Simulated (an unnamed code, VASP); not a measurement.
# One calculation of Co3Sn2Se2, two programs

```xyz
7
Lattice="2.7538 4.7697 0.0000 -2.7538 4.7697 0.0000 0.0000 -3.1798 4.4985" Properties=species:S:1:pos:R:3 pbc="T T T"
Co    0.0000   -1.5899    2.2492
Co    1.3769    0.7950    2.2492
Co   -1.3769    0.7950    2.2492
Se    0.0000    0.0000    3.8192
Se    0.0000    6.3596    0.6793
Sn    0.0000    3.1798    2.2492
Sn    0.0000    0.0000    0.0000
```

The cell was built by a generator and needn't be a form met in nature.

Alike in both runs: task single point; functional PBE; k mesh 4 × 4 × 4; no spin polarisation.

```csv
,VASP,unnamed code
version,VASP 6.6.1,unnamed code
potentials or method,"VASP PAW PBE potentials, release 64 (Co, Se, Sn_d)",PAW plane waves
plane-wave cutoff (eV),520,420
occupations,"fermi-dirac, width 0.1 eV",fermi-dirac
valence electrons in the cell,67,111
```

The unnamed code gave:

```
gap on the k mesh at the Fermi level (eV)       : none
pressure (GPa)                                  : 2.0
largest component of the traceless stress (GPa) : 3.21
rms of the force components (eV/Å)              : 0.315
```

Question: Estimate VASP's values.

Answer: gap on the k mesh at the Fermi level (eV): none; pressure (GPa): 2.1; largest component of the traceless stress (GPa): 3.26; rms of the force components (eV/Å): 0.323.

Atom by atom the forces differ by 0.008 eV/Å (rms over components). A gap of «none» marks a metal or a gap that the smearing closes. The two sets of potentials don't hold the same shells in valence. The unnamed code warned: «structure_snapped_to_symmetry».

Caveats: the run has no spin polarisation; forces of over 1 eV/Å show positions far from the minimum, so gaps and moduli don't describe the material at rest. Spin polarisation is off, so any magnetic state and its effect on volume and gap are missing.

Run times:

- unnamed code: 13 s of wall time on 1 thread of an Arm Neoverse V1, started by `dft run input.yaml --threads 1 --pin off --max-ram 2560MiB --backend cpu --events-out ev --progress --plain --runs-dir out`.

Each run was timed once on a shared host, so it is rough. A run may also have computed things that aren't shown. The unnamed code was a development build.
